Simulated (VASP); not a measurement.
A convergence study with VASP on Ni₃Fe (L1_2): one setting is varied, all else stays as given below, so the limit is that of these other settings.

```yaml
crystal:
  lattice:
    - [3.55000, 0.00000, 0.00000]
    - [0.00000, 3.55000, 0.00000]
    - [0.00000, 0.00000, 3.55000]
  atoms:
    - { symbol: Fe, position: [0.00000, 0.00000, 0.00000], spin: 3.0 }
    - { symbol: Ni, position: [0.00000, 0.50000, 0.50000], spin: 0.7 }
    - { symbol: Ni, position: [0.50000, 0.00000, 0.50000], spin: 0.7 }
    - { symbol: Ni, position: [0.50000, 0.50000, 0.00000], spin: 0.7 }
```

Level of theory: PBE GGA, VASP's PBE PAW potentials (set 64) (plane waves; VASP 6.6.1). The tightest run used: 550 eV cut-off, 18×18×18 Γ-centred mesh, first-order Methfessel-Paxton smearing of 0.10 eV, potentials Fe Ni.

### Question
The settings run are 1×1×1 mesh; 2×2×2 mesh; 3×3×3 mesh; 4×4×4 mesh; 5×5×5 mesh; 6×6×6 mesh; 7×7×7 mesh; 8×8×8 mesh; 9×9×9 mesh; 10×10×10 mesh; 11×11×11 mesh; 12×12×12 mesh; 13×13×13 mesh; 14×14×14 mesh; 15×15×15 mesh; 16×16×16 mesh; 17×17×17 mesh; 18×18×18 mesh. From which on does the stress (every component) stay within 0.2 GPa of the tightest run?

### Answer
From 8×8×8 mesh on: it is off by 0.13 there and by no more than 0.2 in any finer run, while 7×7×7 mesh is off by 0.46.
| setting | E (eV/atom) | pressure (GPa) | moment (μB) | irreducible k-points | difference judged (GPa) |
|---|---|---|---|---|---|
| 1×1×1 mesh | -4.3961 | 35.26 | 7.255 | 1 | 36.36 |
| 2×2×2 mesh | -6.1183 | -1.88 | 4.753 | 4 | 0.77 |
| 3×3×3 mesh | -6.2776 | -2.00 | 4.444 | 4 | 0.90 |
| 4×4×4 mesh | -6.2585 | -1.58 | 4.844 | 10 | 0.47 |
| 5×5×5 mesh | -6.2584 | -0.92 | 4.864 | 10 | 0.19 |
| 6×6×6 mesh | -6.2526 | -1.03 | 4.854 | 20 | 0.08 |
| 7×7×7 mesh | -6.2483 | -0.64 | 4.946 | 20 | 0.46 |
| 8×8×8 mesh | -6.2481 | -0.98 | 4.822 | 35 | 0.13 |
| 9×9×9 mesh | -6.2471 | -1.04 | 4.776 | 35 | 0.07 |
| 10×10×10 mesh | -6.2495 | -1.27 | 4.755 | 56 | 0.16 |
| 11×11×11 mesh | -6.2485 | -1.28 | 4.718 | 56 | 0.17 |
| 12×12×12 mesh | -6.2500 | -1.17 | 4.791 | 84 | 0.06 |
| 13×13×13 mesh | -6.2492 | -1.12 | 4.782 | 84 | 0.02 |
| 14×14×14 mesh | -6.2497 | -1.08 | 4.804 | 120 | 0.03 |
| 15×15×15 mesh | -6.2492 | -1.07 | 4.814 | 120 | 0.04 |
| 16×16×16 mesh | -6.2495 | -1.05 | 4.821 | 165 | 0.05 |
| 17×17×17 mesh | -6.2491 | -1.10 | 4.804 | 165 | 0.00 |
| 18×18×18 mesh | -6.2492 | -1.11 | 4.792 | 220 | 0.00 |

The compound is Ni3Fe in the L1_2 structure. The cell was not relaxed at this level.
